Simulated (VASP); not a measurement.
These are PBE GGA, VASP's PBE PAW potentials (set 64) (plane waves; VASP 6.6.1) values and carry that method's errors.

VASP input:

### INCAR
```
! general
SYSTEM =Mg2Si
PREC   =Accurate
ENCUT  =500
LREAL  =.False.
LASPH  =.True.   ! aspherical one-centre terms

! electronic loop
EDIFF  =1E-6
NELM   =100   ! most electronic steps
ALGO   =Normal

! smearing
ISMEAR =0
SIGMA  =0.05   ! width (eV)

! functional
GGA    =PE   ! PBE

! ions
IBRION =2
NSW    =40   ! most ionic steps
ISIF   =3   ! ions, shape and volume
EDIFFG =-0.02   ! ionic stop
PSTRESS=200   ! kbar

! output
LWAVE  =.False.
LCHARG =.False.
```

File POSCAR:
```
Mg2Si
1
    0.0000000000     3.0361321759     3.0361321759
    3.0361321759     0.0000000000     3.0361321759
    3.0361321759     3.0361321759     0.0000000000
Mg Si
2 1
Direct
  0.2500000000   0.2500000000   0.2500000000
  0.7500000000   0.7500000000   0.7500000000
  0.0000000000   0.0000000000   0.0000000000
```

**KPOINTS**
```
Automatic mesh
0
Gamma
6 6 6
0 0 0
```

POTCAR, in this order: Mg Si (PBE.64 set). Program: vasp_std.

### Question
What will the output report for the number of irreducible k-points (NKPTS), largest plane-wave count, number of space-group operations, FFT grid (NGX, NGY, NGZ)?

### Answer

```json
{
 "number of irreducible k-points (NKPTS)": "16",
 "largest_plane_wave_count": "1435",
 "number_of_space_group_operations": "48",
 "FFT grid (NGX, NGY, NGZ)": "32 × 32 × 32"
}
```

The compound is Mg2Si in the antifluorite structure. This run relaxes it under an external pressure of 20 GPa. Symmetry was kept, so distortions that lower it aren't found. The k-mesh is coarse (spacing up to 0.31 per Å, 2π included), so the numbers may not be converged in it.
